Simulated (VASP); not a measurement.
# InAs (F-43m) under biaxial strain in the (001) plane, part 2 of 2

Strain engineering needs slopes: what does biaxial strain in the (001) plane do to the lattice and the band edges of InAs?

VASP 6.6.1, plane waves and PAW; the level of theory is named at each step.

So far. Step 5 (Band edges, PBEsol): The run ends at a pressure of -0.89 GPa.

## Step 6: The table

LASPH is off in runs at PBEsol and on in runs at HSE06.

Hybrid runs start from orbitals of a short PBEsol run, not shown.

The other members went through these steps as far as the tables show, with the same cutoff and, step by step, the same mesh; 36 runs are not shown. The session took 3.2 core hours (wall time by ranks) on a shared machine.

```
in-plane strain (%)  strain along the normal (%)  in-plane stress, tension positive (GPa)  energy above the unstrained row (meV/atom)
             -2.000                        2.225                                   -1.562                                       5.393
             -1.000                        1.126                                   -0.755                                       1.312
             -0.500                        0.570                                   -0.369                                       0.321
                  0                        0.000                                   -0.006                                       0.000
              0.500                       -0.581                                    0.338                                       0.278
              1.000                       -1.150                                    0.688                                       1.169
              2.000                       -2.302                                    1.354                                       4.762
```

Slopes at zero strain, from cubics through all rows: strain ratio -1.144, stress over strain 71 GPa. For a cubic crystal strained in (001) the ratio is −2C₁₂/C₁₁.

Band edges at HSE06, counted from the valence-band top at Γ, with one row partly withheld:

```
in-plane strain (%)  gap (eV)  conduction band at Γ (eV)  Δ or X valley along z (eV)  Δ or X valley along x (eV)  L valley along [111] (eV)  L valley along [-111] (eV)  second valence level below the top (eV)  third valence level below the top (eV)
             -2.000     0.489                      0.489                       2.228                       2.008                      1.585                       1.585                                    0.000                                   0.232
             -1.000     0.480                      0.480                       2.204                       2.096                      1.619                       1.619                                    0.000                                   0.112
             -0.500         ?                          ?                       2.193                       2.139                      1.630                       1.630                                    0.000                                   0.055
                  0     0.467                      0.467                       2.181                       2.181                      1.638                       1.638                                    0.000                                   0.000
              0.500     0.406                      0.406                       2.117                       2.169                      1.589                       1.589                                    0.054                                   0.054
              1.000     0.345                      0.345                       2.056                       2.159                      1.539                       1.539                                    0.105                                   0.105
              2.000     0.225                      0.225                       1.942                       2.142                      1.436                       1.436                                    0.201                                   0.201
```

Conduction masses, in electron masses:

```
in-plane strain (%)  conduction mass at Γ, across it  L [111] mass, longitudinal  L [111] mass, transverse along [1-10]
             -2.000                            0.031                       1.811                                  0.126
             -1.000                            0.030                       1.898                                  0.121
             -0.500                            0.029                       1.938                                  0.119
                  0                            0.029                       1.906                                  0.117
              0.500                            0.029                       1.901                                  0.115
              1.000                            0.028                       1.861                                  0.113
              2.000                            0.027                       1.824                                  0.109
```

## Step 7: Working out the slope

The quantity to fit is the conduction level at Γ above the mean of the three top valence levels at HSE06: 0.567, 0.518, 0.467, 0.442, 0.414, 0.359 eV in the rows shown.

Fitting a parabola to the 6 known rows (e: strain in %) gives E = − 0.001107 e² − 0.05184 e + 0.4673 in eV; the residuals are 2.3e-4 eV r.m.s.

At e = -0.5 this predicts 0.4929 eV.

## Step 8: Checking the prediction

The calculation gives 0.4923 eV, so the prediction is 0.0006 eV too high, more than twice the residual of the fit.

## Step 9: Outcome

```
ratio of normal to in-plane strain                                                                      : -1.144
biaxial modulus                                                                                         : 71 GPa
gap of the unstrained cell, HSE06                                                                       : 0.47 eV
slope at zero strain of the conduction level at Γ above the mean of the three top valence levels, HSE06 : -52 meV per %
error of the predicted row                                                                              : 0.6 meV
valence shear potential |b|, HSE06                                                                      : 1.69 eV
```

As a check, the curvature of the energy gives 70 GPa for the same modulus (energy per volume = M × strain²), 2 % from the slope of the stress. At HSE06 the lowest conduction valley is Γ throughout, and the gap runs between 0.22 and 0.49 eV. Without spin-orbit coupling the three valence levels split by 3|b| times the difference of the strains; the rows within 1 % give |b| = 1.69 eV. At PBEsol the gap falls under 0.05 eV in some or all rows, where bands may have changed order, so that level, though run, gets no table. The gap at PBEsol is under 0.05 eV in some or all rows and is left out; the elastic columns come from such cells and can be uneven. Hole masses are left out throughout, since the top bands are degenerate or cross in many series; of conduction masses, those of the Γ, L and (for Si and Ge under (001) strain) Δ valleys are kept where they change by under an eighth between rows. HSE06 ran on a coarser mesh than the semilocal levels. Spin-orbit coupling is left out at HSE06, so the valence splittings there lack it. Δ or X levels are the lowest on their line, refined by a parabola unless they lie at X; the gap is read from all points sampled and can differ from the lowest valley by some meV, or by tens of meV where strain moves the valence top off Γ. Temperature, zero-point motion and excitons are left out.

Measured cost of this study's runs, whether or not they are used above (VASP, InAs, 2 atoms, cutoff 450 eV), on shared hosts:

| run | level | k-mesh | hardware | runs | wall time |
| --- | --- | --- | --- | --- | --- |
| cell relaxation | PBEsol | 9×9×9 | 16 MPI ranks of Intel Xeon Platinum 8259CL at 2.50GHz (Skylake/Cascade Lake) | 2 | 6.2 to 13 s each |
| relaxation of atoms | PBEsol | 9×9×9 | 4 MPI ranks of Intel Xeon Platinum 8259CL at 2.50GHz (Skylake/Cascade Lake) | 16 | 10 to 19 s each |
| SCF | PBEsol | 4×4×4 | 4 MPI ranks of Intel Xeon Platinum 8259CL at 2.50GHz (Skylake/Cascade Lake) | 7 | 4.6 to 5.6 s each |
| SCF and bands | HSE06 | 4×4×4 | 4 MPI ranks of Intel Xeon Platinum 8259CL at 2.50GHz (Skylake/Cascade Lake) | 7 | 4.6 to 6.7 min each |
| SCF and bands | PBEsol | 7×7×7 | 4 MPI ranks of Intel Xeon Platinum 8259CL at 2.50GHz (Skylake/Cascade Lake) | 6 | 9 to 14 s each |

[Lines on the potential files, build, host, timing and source positions are cut from VASP's logs without a mark.]

[Logs are printed without paths, hosts, clocks, repeated set-up lines and the standing remarks that a program may print on its own settings, such as how far it seeks lower states.]

[Hosts, paths, dates, database ids (printed as entryN), source tags and the programs' standing remarks are cut or masked in the printed files.]

[In band tables of VASP the shares of atoms and orbitals are scaled to a sum of 1 inside the atoms' spheres.]
